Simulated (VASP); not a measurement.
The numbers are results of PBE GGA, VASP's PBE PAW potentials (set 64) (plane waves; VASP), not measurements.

The input files of a VASP run:

INCAR:
```
# general
SYSTEM  = Ge(111) with 1 H
PREC    = Normal
ENCUT   = 450   # plane-wave cut-off (eV)
LREAL   = Auto
LASPH   = .TRUE.   # aspherical one-centre terms
SYMPREC = 1E-4

# electronic loop
EDIFF   = 1E-6
NELM    = 100   # most electronic steps
NELMIN  = 4
ALGO    = Normal   # blocked Davidson
LMAXMIX = 4

# smearing
ISMEAR  = 0
SIGMA   = 0.05   # width (eV)

# functional
GGA     = PE

# spin
ISPIN   = 2   # spin-polarised
MAGMOM  = 37*0.0270
NUPDOWN = 1

# output
LWAVE   = .FALSE.
LCHARG  = .FALSE.
LORBIT  = 11   # lm-projected
LVHAR   = .TRUE.

# other
LDIPOL  = .TRUE.
IDIPOL  = 3
DIPOL   = 0.5 0.5 0.5
```

File POSCAR:
```
Ge(111) with 1 H
1.0
  8.1458700000   0.0000000000   0.0000000000
 -4.0729350000   7.0545300000   0.0000000000
  0.0000000000   0.0000000000  28.9679970000
Ge H
32 5
Cartesian
 -4.0719219132   7.0539450941   9.1007284717
 -0.0043980456   2.3489660847   9.9003670254
 -0.0057509227   2.3481850008  12.3891824000
  2.0364634271   1.1773624278  13.2199164560
  2.0364634275   1.1731058831  15.7206662108
  8.1387525974   0.0041092341  16.5597336643
  8.1255854775   0.0117112739  19.0820215826
  0.0152898896   2.3603329184  19.9124171968
 -2.0364675004   3.5284348125   9.1007284717
 -2.0364634271   5.8787726485   9.8965852823
 -2.0364634271   5.8787726485  12.3821648969
  0.0013859640   4.7022198134  13.2199164560
 -0.0023003114   4.7043480853  15.7206662108
  6.1094025000   3.5190465318  16.5597336643
  6.1094025004   3.5038424514  19.0820215826
 -2.0364634271   5.8787726485  19.8118300276
 -0.0010130876   7.0539450941   9.1007284717
  4.0773411907   2.3489660847   9.9003670254
  4.0786940678   2.3481850008  12.3891824000
  6.1093984271   1.1757573515  13.2334821863
  6.1093984271   1.1757573515  15.7234167627
  4.0800524026   0.0041092341  16.5597336643
  4.0932195233   0.0117112739  19.0820215826
  4.0576532562   2.3603329184  19.9124171968
  2.0364675000   3.5272650000   9.1208035717
  2.0364715725   5.8838557767   9.9003670254
  2.0364715725   5.8854179445  12.3891824000
  4.0715408901   4.7022198134  13.2199164560
  4.0752271664   4.7043480853  15.7206662108
  2.0364675000   3.5272650000  16.5394497166
  2.0364675000   3.5272650000  19.0643618776
  2.0364715729   5.8611221086  19.9124171968
  8.1450807617   0.0004556669   7.5310447774
  6.1094025000   3.5263536662   7.5310447774
  4.0737242383   0.0004556669   7.5310447774
  2.0364675000   3.5272650000   7.5526674695
 -2.0364634271   5.8787726485  21.3829185538
```

File KPOINTS:
```
Regular mesh
0
gamma
4 4 1
0 0 0
```

POTCAR, in this order: Ge H (PBE.64 set). Program: vasp_std. Read from the step before: WAVECAR.

What VASP printed:

OSZICAR:
```
       N       E                     dE             d eps       ncg     rms          rms(c)
DAV:   1    -0.156373183975E+03   -0.15637E+03   -0.12598E-04  1675   0.508E-02    0.114E-02
DAV:   2    -0.156373215021E+03   -0.31046E-04   -0.51212E-04  1784   0.113E-01    0.188E-02
DAV:   3    -0.156373148643E+03    0.66378E-04   -0.17035E-04  1707   0.659E-02    0.143E-03
DAV:   4    -0.156373148713E+03   -0.69488E-07   -0.81685E-06  1704   0.678E-03
   1 F= -.15637315E+03 E0= -.15636411E+03  d E =-.180742E-01  mag=     1.0000
```

### OUTCAR
```
------------------------ aborting loop because EDIFF is reached ----------------------------------------
  FORCE on cell =-STRESS in cart. coord.  units (eV):
  Direction    XX          YY          ZZ          XY          YZ          ZX
  --------------------------------------------------------------------------------------
  Total        3.2667214      3.2667211      1.1566033      0.0000000      0.0000000      0.0000000
  in kB        3.1441167      3.1441164      1.1131943      0.0000000      0.0000000      0.0000000
  external PRESSURE =       2.4671425 kB  Pullay stress =       0.0000000 kB
  volume of cell :     1664.65
      direct lattice vectors                 reciprocal lattice vectors
     8.145870000  0.000000000  0.000000000     0.122761596  0.070876444  0.000000000
    -4.072935000  7.054530000  0.000000000     0.000000000  0.141752888  0.000000000
     0.000000000  0.000000000 28.967997000     0.000000000  0.000000000  0.034520854
 POSITION                                       TOTAL-FORCE (eV/Angst)
 -----------------------------------------------------------------------------------
     -4.07192      7.05395      9.10073         0.001161     -0.000670      0.016855
     -0.00440      2.34897      9.90037         0.008662      0.005001     -0.019205
     -0.00575      2.34819     12.38918         0.025832      0.014914     -0.016295
      2.03646      1.17736     13.21992         0.000000      0.004712     -0.005510
      2.03646      1.17311     15.72067        -0.000000     -0.012248     -0.022428
      8.13875      0.00411     16.55973        -0.000220      0.000127      0.047772
      8.12559      0.01171     19.08202        -0.010185      0.005880     -0.002649
      0.01529      2.36033     19.91242        -0.008332     -0.004811     -0.010533
     -2.03647      3.52843      9.10073         0.000000      0.001341      0.016855
     -2.03646      5.87877      9.89659         0.000000     -0.000000     -0.007189
     -2.03646      5.87877     12.38216         0.000000     -0.000000      0.009105
      0.00139      4.70222     13.21992         0.004080     -0.002356     -0.005510
     -0.00230      4.70435     15.72067        -0.010607      0.006124     -0.022428
      6.10940      3.51905     16.55973         0.000000     -0.000254      0.047772
      6.10940      3.50384     19.08202         0.000000     -0.011760     -0.002649
     -2.03646      5.87877     19.81183         0.000000     -0.000000      0.085666
     -0.00101      7.05395      9.10073        -0.001161     -0.000670      0.016855
      4.07734      2.34897      9.90037        -0.008662      0.005001     -0.019205
      4.07869      2.34819     12.38918        -0.025832      0.014914     -0.016295
      6.10940      1.17576     13.23348         0.000000     -0.000000     -0.021476
      6.10940      1.17576     15.72342         0.000000     -0.000000      0.048190
      4.08005      0.00411     16.55973         0.000220      0.000127      0.047772
      4.09322      0.01171     19.08202         0.010185      0.005880     -0.002649
      4.05765      2.36033     19.91242         0.008332     -0.004811     -0.010533
      2.03647      3.52726      9.12080         0.000000     -0.000000      0.021553
      2.03647      5.88386      9.90037         0.000000     -0.010003     -0.019205
      2.03647      5.88542     12.38918        -0.000000     -0.029828     -0.016295
      4.07154      4.70222     13.21992        -0.004080     -0.002356     -0.005510
      4.07523      4.70435     15.72067         0.010607      0.006124     -0.022428
      2.03647      3.52726     16.53945         0.000000     -0.000000     -0.061920
      2.03647      3.52726     19.06436         0.000000     -0.000000      0.088565
      2.03647      5.86112     19.91242         0.000000      0.009621     -0.010533
      8.14508      0.00046      7.53104        -0.001498      0.000865     -0.012745
      6.10940      3.52635      7.53104         0.000000     -0.001730     -0.012745
      4.07372      0.00046      7.53104         0.001498      0.000865     -0.012745
      2.03647      3.52726      7.55267         0.000000     -0.000000     -0.029838
     -2.03646      5.87877     21.38292         0.000000     -0.000000     -0.058442
 -----------------------------------------------------------------------------------
    total drift:                               -0.001650      0.000951      0.216923
  FREE ENERGIE OF THE ION-ELECTRON SYSTEM (eV)
  ---------------------------------------------------
  free  energy   TOTEN  =      -156.3731487130 eV

  energy  without entropy=     -156.3550744972  energy(sigma->0) =     -156.36411161

 total charge

# of ion       s       p       d       tot
------------------------------------------
    1        1.113   1.281   0.067   2.461
    2        1.126   1.231   0.054   2.411
    3        1.133   1.212   0.054   2.400
    4        1.140   1.198   0.054   2.392
    5        1.145   1.197   0.053   2.395
    6        1.148   1.178   0.055   2.381
    7        1.140   1.197   0.054   2.390
    8        1.197   1.086   0.040   2.323
    9        1.113   1.281   0.067   2.461
   10        1.126   1.232   0.055   2.413
   11        1.135   1.209   0.054   2.398
   12        1.140   1.198   0.054   2.392
   13        1.145   1.197   0.053   2.395
   14        1.148   1.178   0.055   2.381
   15        1.140   1.197   0.054   2.390
   16        1.110   1.279   0.067   2.456
   17        1.113   1.281   0.067   2.461
   18        1.126   1.231   0.054   2.411
   19        1.133   1.212   0.054   2.400
   20        1.135   1.207   0.055   2.398
   21        1.135   1.213   0.054   2.402
   22        1.148   1.178   0.055   2.381
   23        1.140   1.197   0.054   2.390
   24        1.197   1.086   0.040   2.323
   25        1.111   1.282   0.067   2.461
   26        1.126   1.231   0.054   2.411
   27        1.133   1.212   0.054   2.400
   28        1.140   1.198   0.054   2.392
   29        1.145   1.197   0.053   2.395
   30        1.152   1.166   0.056   2.375
   31        1.143   1.192   0.055   2.390
   32        1.197   1.086   0.040   2.323
   33        0.528   0.011   0.000   0.538
   34        0.528   0.011   0.000   0.538
   35        0.528   0.011   0.000   0.538
   36        0.528   0.011   0.000   0.539
   37        0.528   0.011   0.000   0.538
--------------------------------------------------
tot         39.110  38.576   1.758  79.445

 magnetization (x)

# of ion       s       p       d       tot
------------------------------------------
    1       -0.000  -0.001  -0.000  -0.001
    2       -0.000  -0.000  -0.000  -0.000
    3        0.000   0.001  -0.000   0.001
...
```
(Selected blocks of OUTCAR.)

This is a static run, and its electronic loop converged. The geometry is not fully relaxed: forces reach 0.09 eV/Å. The total moment of 1 μB is imposed by NUPDOWN, not found by the run, and another spin state may lie lower.

The cell is a thin slab with vacuum, built from Ge (diamond). Four H atoms saturate the bottom face; the fifth sits on one of the four top Ge atoms and leaves three with dangling bonds.
